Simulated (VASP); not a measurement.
The input files of a VASP run:

### KPOINTS
```
Automatic mesh
0
Gamma
5 5 5
0 0 0
```

### INCAR
```
# general
SYSTEM   =  CdSiP2
PREC     =  Accurate
ENCUT    =  300   # plane-wave cut-off (eV)
LREAL    =  .FALSE.
LASPH    =  .TRUE.

# electronic loop
EDIFF    =  1E-6   # SCF stop (eV)
NELM     =  100
ALGO     =  Normal   # blocked Davidson
LMAXMIX  =  4   # l cut-off of mixed one-centre charges

# smearing
ISMEAR   =  0   # Gaussian
SIGMA    =  0.136

# functional
GGA      =  PE   # PBE

# ions
ISIF     =  2   # forces and stress, cell fixed

# output
LWAVE    =  .FALSE.
LCHARG   =  .FALSE.
```

### POSCAR
```
CdSiP2
1.0
 -2.7524950000   2.7524950000   5.4243240000
  2.7524950000  -2.7524950000   5.4243240000
  2.7524950000   2.7524950000  -5.4243240000
Cd Si P
2 2 4
Cartesian
 -0.0194216047   2.7883655148   2.6760251535
  0.0271863931   0.0032782215  -0.0048764673
  2.7623021397  -0.0241311237   2.6406097421
 -0.0043929820   0.0751541235   5.4634008301
  1.3640264222   1.4604022821  -1.3001345223
  1.3775466776   1.2658229056   4.0618748436
  4.0597649753   1.2788862469   1.3829097065
 -1.3095242687   1.4097040767   6.7775029867
```

POTCAR, in this order: Cd Si P (PBE.64 set). Program: vasp_std.

**Question.** Translate this PBE calculation to the unnamed code.

**Answer.** One equivalent input (not run):
Unnamed-code input:
```yaml
crystal:
  lattice:
    - [-2.7524950, 2.7524950, 5.4243240]
    - [2.7524950, -2.7524950, 5.4243240]
    - [2.7524950, 2.7524950, -5.4243240]
  atoms:
    - { symbol: Cd, position: [0.7531850, 0.2431410, 0.5029880] }
    - { symbol: Cd, position: [0.0001460, 0.0044890, 0.0055340] }
    - { symbol: Si, position: [0.2390210, 0.7451860, 0.4973980] }
    - { symbol: Si, position: [0.5172540, 0.5028040, 0.0128540] }
    - { symbol: P, position: [0.1454440, 0.1279370, 0.5130670] }
    - { symbol: P, position: [0.6043540, 0.6246490, 0.4801770] }
    - { symbol: P, position: [0.3597870, 0.8649430, 0.9697840] }
    - { symbol: P, position: [0.8808100, 0.3868530, 0.0181980] }
kpoints:
  mp_grid: { grid: [5, 5, 5] }
hamiltonian:
  xc: pbe
  pseudopotentials: { kind: paw }
scf:
  occupations: { method: gaussian, width: 0.136 }
  max_iter: 100
output: { forces: true, stress: true, eigenvalues: true }
```
The two are equivalent in intent, not identical: each code has its own PAW files, so the cut-off isn't converted (ENCUT is set for VASP's; basis.ecutwfc is left out, and the unnamed code then takes the one that its files recommend); the unnamed code stops its SCF on the density residual and VASP on the energy change (EDIFF).

The structure was generated: CdSiP2 was put into an ordered model structure, which need not be its known phase. The cell was not relaxed at this level, atoms are displaced from their ideal sites.
